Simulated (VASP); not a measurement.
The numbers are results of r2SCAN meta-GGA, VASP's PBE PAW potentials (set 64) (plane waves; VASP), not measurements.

The input files of a VASP run:

KPOINTS:
```
Automatic mesh
0
Gamma
9 9 9
0 0 0
```

**INCAR**
```
SIGMA  =  0.05
ISMEAR  =  0   # Gaussian
LWAVE  =  .FALSE.
ISIF  =  2   # forces and stress, cell fixed
PREC  =  Accurate
METAGGA  =  R2SCAN
LMAXMIX  =  4
LMIXTAU  =  .TRUE.
LCHARG  =  .FALSE.
NELM  =  100   # most electronic steps
ALGO  =  Normal
ENCUT  =  520   # plane-wave cut-off (eV)
LASPH  =  .TRUE.   # aspherical one-centre terms
LREAL  =  .FALSE.
EDIFF  =  1E-7
SYSTEM  =  YN
```

**POSCAR**
```
YN
1
    0.0000000000     2.4481738325     2.4481738325
    2.4481738325     0.0000000000     2.4481738325
    2.4481738325     2.4481738325     0.0000000000
Y N
1 1
Direct
  0.0000000000   0.0000000000   0.0000000000
  0.5000000000   0.5000000000   0.5000000000
```

POTCAR, in this order: Y_sv N (PBE.64 set). Program: vasp_std.

Output

OSZICAR:
```
       N       E                     dE             d eps       ncg     rms          rms(c)
DAV:   1     0.367971619358E+02    0.36797E+02   -0.89728E+03   840   0.137E+03
DAV:   2    -0.381464081690E+02   -0.74944E+02   -0.68333E+02  1096   0.257E+02
DAV:   3    -0.415095045100E+02   -0.33631E+01   -0.33312E+01  1116   0.500E+01
DAV:   4    -0.416707553180E+02   -0.16125E+00   -0.16109E+00  1100   0.949E+00
DAV:   5    -0.416729914996E+02   -0.22362E-02   -0.22360E-02  1056   0.106E+00    0.324E+01
DAV:   6    -0.329838186829E+02    0.86892E+01   -0.11550E+01  1048   0.295E+01    0.307E+01
DAV:   7    -0.334078080428E+02   -0.42399E+00   -0.91427E-01  1060   0.827E+00    0.213E+01
DAV:   8    -0.331574685414E+02    0.25034E+00   -0.56262E-01   956   0.995E+00    0.273E+00
DAV:   9    -0.333210661602E+02   -0.16360E+00   -0.50942E-01   952   0.907E+00    0.261E+00
DAV:  10    -0.334492684224E+02   -0.12820E+00   -0.20418E-01   980   0.442E+00    0.857E-01
DAV:  11    -0.334442457721E+02    0.50227E-02   -0.79978E-03  1092   0.754E-01    0.765E-01
DAV:  12    -0.334406255248E+02    0.36202E-02   -0.10539E-02  1064   0.753E-01    0.226E-01
DAV:  13    -0.334411656621E+02   -0.54014E-03   -0.92088E-03   996   0.713E-01    0.187E-01
DAV:  14    -0.334415633993E+02   -0.39774E-03   -0.22050E-03  1016   0.497E-01    0.129E-01
DAV:  15    -0.334416582583E+02   -0.94859E-04   -0.95081E-05  1040   0.802E-02    0.946E-02
DAV:  16    -0.334417328181E+02   -0.74560E-04   -0.18002E-04  1060   0.126E-01    0.368E-02
DAV:  17    -0.334417553586E+02   -0.22540E-04   -0.31153E-05  1284   0.572E-02    0.216E-02
DAV:  18    -0.334417412903E+02    0.14068E-04   -0.35319E-06  1016   0.198E-02    0.299E-03
DAV:  19    -0.334417482082E+02   -0.69179E-05   -0.77079E-07   988   0.702E-03    0.636E-03
DAV:  20    -0.334417419468E+02    0.62614E-05   -0.31673E-07   928   0.603E-03    0.125E-03
DAV:  21    -0.334417435786E+02   -0.16318E-05   -0.32721E-08   452   0.201E-03    0.638E-04
DAV:  22    -0.334417432868E+02    0.29184E-06   -0.76028E-09   448   0.105E-03    0.743E-04
DAV:  23    -0.334417433497E+02   -0.62942E-07   -0.18082E-09   428   0.505E-04
   1 F= -.33441743E+02 E0= -.33441743E+02  d E =-.631608E-14
```

File OUTCAR:
```
------------------------ aborting loop because EDIFF is reached ----------------------------------------
  FORCE on cell =-STRESS in cart. coord.  units (eV):
  Direction    XX          YY          ZZ          XY          YZ          ZX
  --------------------------------------------------------------------------------------
  Total       -0.0000178     -0.0000178     -0.0000178     -0.0000000      0.0000000     -0.0000000
  in kB       -0.0009709     -0.0009709     -0.0009709     -0.0000000      0.0000000     -0.0000000
  external PRESSURE =      -0.0009709 kB  Pullay stress =       0.0000000 kB
  volume of cell :       29.35
      direct lattice vectors                 reciprocal lattice vectors
     0.000000000  2.448173833  2.448173833    -0.204233863  0.204233863  0.204233863
     2.448173833  0.000000000  2.448173833     0.204233863 -0.204233863  0.204233863
     2.448173833  2.448173833  0.000000000     0.204233863  0.204233863 -0.204233863
 POSITION                                       TOTAL-FORCE (eV/Angst)
 -----------------------------------------------------------------------------------
      0.00000      0.00000      0.00000         0.000000      0.000000     -0.000000
      2.44817      2.44817      2.44817         0.000000      0.000000      0.000000
 -----------------------------------------------------------------------------------
    total drift:                                0.000000      0.000000      0.000000
  FREE ENERGIE OF THE ION-ELECTRON SYSTEM (eV)
  ---------------------------------------------------
  free  energy   TOTEN  =       -33.4417433497 eV

  energy  without entropy=      -33.4417433497  energy(sigma->0) =      -33.44174335
```
(Selected blocks of OUTCAR.)

The compound is YN in the rock salt structure. It was relaxed first.
